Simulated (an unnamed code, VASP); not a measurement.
## Sc5W: VASP beside the unnamed code

Contents of INCAR:

```
PREC = Accurate ; ENCUT = 600
EDIFF = 1E-6 ; ISMEAR = 0
SIGMA = 0.1 ; LREAL = False
LASPH = True ; NELM = 80
ALGO = Fast ; ISIF = 3
LWAVE = False ; LCHARG = False
GGA = PE ; IBRION = 2
NSW = 90 ; EDIFFG = -0.04
```

Contents of KPOINTS:

```
Automatic mesh
0
Gamma
  4 4 4
```

File POSCAR:

```
Sc5W
1.0
    0.0000000000      3.7474605600      3.7474605600
    3.7474605600      0.0000000000      3.7474605600
    3.7474605600      3.7474605600      0.0000000000
Sc W
5 1
Direct
    0.1321095800      0.1321095800      0.1321095800
    0.1321095800      0.1321095800      0.6036712700
    0.1321095800      0.6036712700      0.1321095800
    0.6036712700      0.1321095800      0.1321095800
    0.5000000000      0.5000000000      0.5000000000
    0.7500000000      0.7500000000      0.7500000000
```

Input for the unnamed code:

```yaml
crystal:
  lattice:
    - [0.0, 3.74746056, 3.74746056]
    - [3.74746056, 0.0, 3.74746056]
    - [3.74746056, 3.74746056, 0.0]
  atoms:
    - { symbol: Sc, position: [0.13210958, 0.13210958, 0.13210958] }
    - { symbol: Sc, position: [0.13210958, 0.13210958, 0.60367127] }
    - { symbol: Sc, position: [0.13210958, 0.60367127, 0.13210958] }
    - { symbol: Sc, position: [0.60367127, 0.13210958, 0.13210958] }
    - { symbol: Sc, position: [0.5, 0.5, 0.5] }
    - { symbol: W, position: [0.75, 0.75, 0.75] }
basis:
  ecutwfc: 420
kpoints:
  mp_grid: { grid: [4, 4, 4] }
hamiltonian:
  xc: pbe
scf:
  occupations: { method: gaussian, width: 0.1 }
  lower_state_search: "off"
output:
  forces: true
  stress: true
  eigenvalues: true
relax:
  adjacent_minimum: "off"
  f_tol: 0.04
  max_steps: 70
  cell: { stress_tol: 0.4 }
```

Alike in both runs: task relaxation of cell and atoms; functional PBE; k mesh 4 × 4 × 4; occupations gaussian, width 0.1 eV; no spin polarisation.

|  | VASP | unnamed code |
| --- | --- | --- |
| version | VASP 6.6.1 | unnamed code |
| potentials or method | VASP PAW PBE potentials, release 64 (Sc_sv, W_sv) | scalar-relativistic, plane waves, PAW |
| plane-wave cutoff (eV) | 600 | 420 |
| valence electrons in the cell | 69 | 69 |

```tsv
	VASP	unnamed code	unnamed code less VASP
gap on the k mesh at the Fermi level, each at its own relaxed structure (eV)	none	none	-
relaxed volume (Å³/atom)	22.08	22.03	-0.046
relaxed cell length with the largest relative difference (Å)	5.722	5.718	-0.0040
energy change over the relaxation (meV/atom)	-372	-363	+8.6
```

A gap of «none» marks a metal or a gap that the smearing closes.

Caveats: the k mesh is coarse (spacing up to 0.36 Å⁻¹), so the values aren't converged; the volume moved by over 15 % (VASP). The runs have no spin-orbit coupling, so splittings on W are missing.

How long it took:

- unnamed code: 19 s of wall time on 1 thread of an Arm Neoverse V2, started by `dft run input.yaml --threads 1 --pin off --max-ram 2560MiB --backend cpu --events-out ev --progress --plain --runs-dir out`.

Each run was timed once on a host shared with other jobs, which can slow it. The unnamed code's time covers its whole relaxation, of 6 steps. The unnamed code was a development build. These times show the scale of the cost.
